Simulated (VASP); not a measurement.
Given:

```
KNbO3
1.0
    2.84010     1.63973     2.32944
   -2.84010     1.63973     2.32944
    0.00000    -3.27946     2.32944
K Nb O
1 1 3
Direct
  0.98621   0.98621   0.98621
  0.49830   0.49830   0.49830
  0.96743   0.47077   0.47077
  0.47077   0.96743   0.47077
  0.47077   0.47077   0.96743
```

The numbers are results of r2SCAN meta-GGA, VASP's PBE PAW potentials (set 64) (plane waves; VASP), not measurements. Run with 520 eV cut-off, 6×6×6 Γ-centred mesh, tetrahedra with Blöchl corrections, potentials K_sv Nb_sv O.

Q: What does the run give for the energy per atom (σ→0), band gap (over mesh and band path) with the smallest direct gap where there is one?

A: 
```yaml
band gap (over mesh and band path): 2.71 eV
smallest direct gap (over mesh and band path): 3.64 eV
energy per atom (σ→0): -12.558 eV/atom
```

Total energies compare only between runs with the same potentials, cut-off and functional.

The structure comes from a computed database's KNbO3 entry (R3m); how it stands against other phases isn't given here. It was relaxed first.
